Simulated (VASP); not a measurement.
VASP runs on LaTl (space group Pm-3m) share one base input (PBEsol GGA, plane waves, VASP's PBE PAW potentials (set 64)) and change the settings named in each case.

**POSCAR**
```
LaTl
3.972380
  1.0000000000   0.0000000000   0.0000000000
  0.0000000000   1.0000000000   0.0000000000
  0.0000000000   0.0000000000   1.0000000000
La Tl
1 1
direct
  0.0000000000   0.0000000000   0.0000000000
  0.5000000000   0.5000000000   0.5000000000
```

**KPOINTS**
```
Automatic mesh
0
Gamma
8 8 8
0 0 0
```

**INCAR**
```
! general
SYSTEM   =  LaTl
PREC     =  Accurate
ENCUT    =  300   ! plane-wave cut-off (eV)
LREAL    =  .False.   ! projection in real space or not
LASPH    =  .True.

! electronic loop
EDIFF    =  1E-6   ! SCF stop (eV)
NELM     =  100
ALGO     =  Normal   ! blocked Davidson
LMAXMIX  =  6   ! l cut-off of mixed one-centre charges

! smearing
ISMEAR   =  0
SIGMA    =  0.1   ! width (eV)

! functional
GGA      =  PS   ! PBEsol

! ions
ISIF     =  2   ! forces and stress, cell fixed

! output
LWAVE    =  .False.
LCHARG   =  .False.
```

POTCAR, in this order: La Tl_d (PBE.64 set). Program: vasp_std.

```
change                                                                                                              E(σ→0) (eV/atom)  pressure (GPa)  −TS (eV)
------------------------------------------------------------------------------------------------------------------  ----------------  --------------  --------
base run                                                                                                                     -4.4461           -2.40   -0.0083
GGA removed, POTCAR La Tl_d (LDA.64 set)                                                                                     -4.7154           -3.99   -0.0081
GGA_COMPAT = .FALSE., LNONCOLLINEAR = .TRUE., LSORBIT = .TRUE., MAGMOM = 0.0 0.0 0.0 0.0 0.0 0.0, program vasp_ncl           -4.7789           -2.79   -0.0080
KPOINTS 6×6×6 Γ-centred mesh                                                                                                 -4.4395           -2.32   -0.0112
```
 Energies of different potentials or functionals have different zeros.  Unless said otherwise, spin-orbit coupling is left out, though it shifts the bands of the heavy elements here. At 300 eV the pressure can carry a Pulay error.

Left out are runs that ran out of time, are held back, or changed the cell or the kind of run, fixed moments of cells without a moment, rows past the twelfth, gaps on odd meshes, pressures of charged cells and columns that move by less than the noise.

The structure comes from a computed database's LaTl entry (Pm-3m); how it stands against other phases isn't given here. The cell was not relaxed at this level.
